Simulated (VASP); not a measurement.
A run of VASP 6.6.1 is set up as follows.

The input INCAR:

```
SYSTEM = Sr3Ta2RhO9
PREC = Accurate ; ENCUT = 520
EDIFF = 1E-6 ; ISMEAR = -1
SIGMA = 0.1 ; LREAL = Auto
LASPH = .True. ; NELM = 100
ALGO = Fast ; ISIF = 2
LWAVE = .False. ; LCHARG = .True.
GGA = PE ; LELF = .True.
LVHAR = .True. ; NBANDS = 74
```

Contents of KPOINTS:

```
Automatic mesh
0
Gamma
  3 3 3
  0 0 0
```

POSCAR

```
Sr3Ta2RhO9
1.0
    5.7663250000     -0.5699250000      0.1331920000
    0.9730860000      6.0781310000      0.1665380000
   -1.9651950000     -0.5933780000      5.4800490000
Sr Rh Ta O
3 1 2 9
Direct
    0.4561773699      0.4283307142      0.2513748478
    0.8291477614      0.2279829993      0.9225392544
    0.2355184476      0.3228576946      0.7014913101
    0.4984377184      0.8296536465      0.7989956339
    0.9654262576      0.7381393213      0.8002486291
    0.1665446579      0.8441757227      0.3669341729
    1.0057775913      0.2948957099      0.3411062801
    0.6236246342      0.7507685203      0.1042154367
    0.6902823959      0.5856386437      0.6642177504
    1.0559739314      0.6170892555      0.5361833279
    0.3865447420      0.0220135308      0.4867683197
    0.6050131697      0.5253700586     -0.0011613022
    0.1983633312      0.0978311930      0.9522203141
    0.1803454208      0.6471032450      0.0300313286
    1.0269772054      1.0302364803      0.6052875310
```

Potentials or basis: VASP PAW PBE potentials, release 64 (Sr_sv, Rh_pv, Ta_pv, O).

Command:

```console
$ cat potpaw_PBE.64/Sr_sv/POTCAR potpaw_PBE.64/Rh_pv/POTCAR potpaw_PBE.64/Ta_pv/POTCAR potpaw_PBE.64/O/POTCAR > POTCAR
$ mpirun -np 1 vasp_std > vasp.out
```

Estimate the pressure.

37.0 GPa.

Estimate the largest force.

13.773 eV/Å.

Stress tensor (GPa, compression positive):
```
32.01 -2.28  5.29
-2.28 35.56 -9.01
 5.29 -9.01 43.38
```

Caveat: the k mesh is coarse (spacing up to 0.38 Å⁻¹), so the values aren't converged; the pressure on the cell as given is tens of GPa; an odd number of electrons without spin polarisation forces a metal; a magnetic or distorted state may lie lower. Spin-orbit coupling is left out, which matters for the levels of Ta.

Timing: the PBE single point behind this (15 atoms in its input) took 5 min of wall time on one MPI rank of Intel Xeon 6975P-C (Granite Rapids). The host was shared with other jobs, which can slow a run.
